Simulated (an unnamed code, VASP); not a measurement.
# Al20Au7 in two plane-wave programs, part 3 of 3

Wanted: the spread between two codes on one cell, functional and k mesh. Of the first pair: The structure shown is the start of the unnamed-code relaxation below; VASP solves that cell, so the two are compared at the walk's first step.

VASP 6.6.1 and the unnamed code.

So far. Step 4 (Side by side): The forces differ by 4.2 meV/Å r.m.s., which is 1.9 % of the r.m.s. force of 0.217 eV/Å (both taken over all components). Step 5 (unnamed code: relaxation, PBEsol): This is the run of step 2 again, met here at its other cell.

## Step 6: VASP: single point, PBEsol, relaxed cell, pair 2

Level of this step: PBEsol; plane waves and PAW (Au, Al) (VASP).

The same cell, functional, mesh and smearing now go to VASP, with its own data sets.

Input file INCAR:

```
SYSTEM = Al20Au7
PREC = Accurate
ENCUT = 500
EDIFF = 1E-06
NELM = 120
ISMEAR = -1
SIGMA = 0.08
LREAL = .FALSE.
ALGO = Normal
GGA = PS
NBANDS = 88
LASPH = .TRUE.
LORBIT = 11
LWAVE = .FALSE.
LCHARG = .FALSE.
ISIF = 2
GGA_COMPAT = .FALSE.
KPAR = 4
```

Input file POSCAR:

```
Al20Au7
1.0
   -0.5626566937      5.8524707429      5.8409984619
    5.7969793108     -0.4809226366      5.7592644049
    5.8101334712      5.7838908463     -0.4940767970
Au Al
7 20
Direct
    0.0042077187      0.0094553449      0.9898513497
    0.9859048163      0.6535635210      0.3565701500
    0.3517512073      0.9601916119      0.6910174286
    0.3228887624      0.3301947183      0.9928717488
    0.3227771840      0.3389117086      0.3474494508
    0.6638250547      0.9944003298      0.3372906182
    0.6785417848      0.3737477554      0.9578301537
    0.9939973350      0.9943259791      0.3283233835
    0.0098073061      0.9982659526      0.6649281188
    0.0002564555      0.3373312585      0.9953566438
    0.9987247440      0.3282246269      0.3329032396
    0.0023941881      0.3336176809      0.6638147671
    0.9975607180      0.6752229701      0.0103135362
    0.9981865167      0.6735964159      0.6703471991
    0.3338735345      0.9893702445      0.0084913944
    0.3337375044      0.0107319477      0.3393283988
    0.3376756664      0.3145934356      0.6687348833
    0.3435907910      0.6375393208      0.0168062714
    0.3231233761      0.6704627321      0.3402152938
    0.3302916652      0.6573505935      0.6701214773
    0.6653797584      0.0279674090      0.9999329429
    0.6706250480      0.0010787110      0.6681169980
    0.6601140647      0.3312231466      0.3154205454
    0.6613343030      0.3382515847      0.6552611352
    0.6755442017      0.6821802991      0.9932917219
    0.6649506539      0.6626507938      0.3310790572
    0.6689356412      0.6755499078      0.6543320925
```

Input file KPOINTS:

```
Automatic mesh
0
Gamma
4 4 4
0 0 0
```

The projector-augmented-wave data sets are Au and Al (PBE family, release 64).

The run is started by

```sh
> mpirun -np 4 vasp_std
```

The log of the run:

```text
[banner, memory and clock lines left out]
running    4 mpi-ranks, on    1 nodes
[...]
[... a notice as in an earlier step ...]

 [... a notice as in an earlier step ...]

 LDA part: xc-table for (Slater+PW92), standard interpolation
 POSCAR, INCAR and KPOINTS ok, starting setup
[...]
entering main loop
       N       E                     dE             d eps       ncg     rms          rms(c)
DAV:   1     0.485029079831E+03    0.48503E+03   -0.55754E+04  6336   0.131E+03
DAV:   2    -0.927709515838E+02   -0.57780E+03   -0.54185E+03  7080   0.226E+02
DAV:   3    -0.125953782790E+03   -0.33183E+02   -0.32141E+02  7600   0.448E+01
DAV:   4    -0.126619313814E+03   -0.66553E+00   -0.66083E+00  7384   0.670E+00
[...]
DAV:  13    -0.114131876160E+03    0.36153E-05   -0.11165E-05  7080   0.184E-02    0.123E-02
DAV:  14    -0.114131874748E+03    0.14127E-05   -0.46199E-06  6384   0.102E-02    0.431E-03
DAV:  15    -0.114131874409E+03    0.33864E-06   -0.75947E-07  4024   0.724E-03
   1 F= -.11413187E+03 E0= -.11405912E+03  d E =-.145501E+00
```

Parts of OUTCAR (step 6):

```text
  Total       -0.1785310     -0.1842797     -0.1773898     -0.0110548     -0.0133269     -0.0084403
  in kB       -0.6451435     -0.6659168     -0.6410194     -0.0399479     -0.0481585     -0.0305000
  external PRESSURE =      -0.6506933 kB  Pullay stress =       0.0000000 kB

 POSITION                                       TOTAL-FORCE (eV/Angst)
 -----------------------------------------------------------------------------------
      5.80361      5.74527     -0.41003        -0.001999     -0.000876      0.001478
      5.30569      7.51803      9.34654         0.001494      0.000802     -0.002361
      9.38320      5.59361      7.24316        -0.000838      0.002522      0.000501
      7.50117      7.47356      3.29712        -0.002305      0.000193     -0.003777
      3.80178      3.73566      3.66556         0.003035     -0.001411      0.001310
      7.35072      5.35764      9.43777         0.000495      0.003960     -0.002159
      7.34994      9.33139      5.64263         0.000451     -0.003035      0.003524
      7.11241      7.23813     11.37031        -0.008431     -0.008635     -0.008093
      9.64473      3.42318      5.47804         0.003958      0.008168      0.004680
      7.73851      5.59630      1.45250        -0.004609     -0.000165     -0.004940
      3.27498      7.61263      7.55940         0.001818      0.003972      0.013088
      5.78948      3.69300      1.60740        -0.000153      0.000133      0.000442
      3.41289      5.57312      9.71044         0.006799      0.007756      0.003863
      7.23799      9.39512      9.37862        -0.007054     -0.005980     -0.002467
[...]
-----------------------------------------------------------------------------------
    total drift:                               -0.000031     -0.000046     -0.000055

  FREE ENERGIE OF THE ION-ELECTRON SYSTEM (eV)
  ---------------------------------------------------
  free  energy   TOTEN  =      -114.1318744090 eV

  energy  without entropy=     -113.9863738978  energy(sigma->0) =     -114.05912415

[... 1 part as in an earlier step ...]

[... 2 further parts left out ...]
[key lines of the parts left out:]
E-fermi :   8.8127
```

The run ends at a pressure of -0.07 GPa, with forces up to 0.017 eV/Å.

## Step 7: Differences

What differs besides the data sets and the points named for the pairs above, as far as they apply: the data sets hold 193 valence electrons in the unnamed code (on its default PAW (the set named soft_2) files) and 137 in VASP; the cutoff is 420 eV in the unnamed code and 500 eV in VASP; the unnamed code's pressure holds a Pulay correction, VASP's none. Total energies have different zeros and are not compared.

Both answers:

```csv
quantity,unnamed code,VASP,difference
pressure (GPa),0.00,-0.07,+0.07
```

The largest component of a force difference here is 12 meV/Å.

## Step 8: Summary of results

| Quantity | Value |
| --- | --- |
| r.m.s. force difference (single point, PBEsol, start cell, pair 1) | 1.9 % of the r.m.s. force |
| difference in pressure (single point, PBEsol, relaxed cell, pair 2) | 0.070 GPa |

**Reading.** The r.m.s. force difference is 1.9 % of the r.m.s. force (single point, PBEsol, start cell, pair 1), within the 3 % picked in this series as the mark of a large difference. The data sets hold unlike numbers of valence electrons (193 in the unnamed code and 137 in VASP), so part of the differences may come from the potentials. How closely two codes agree says nothing of how well the functional describes the real material.

[Lines on the potential files, build, host, timing and source positions are cut from VASP's logs without a mark.]

[Logs are printed without paths, hosts, clocks, repeated set-up lines and the standing remarks that a program may print on its own settings, such as how far it seeks lower states.]

[Hosts, paths, dates, database ids (printed as entryN), source tags and the programs' standing remarks are cut or masked in the printed files.]

[VASP runs that did not converge can be left out without a line of their own.]
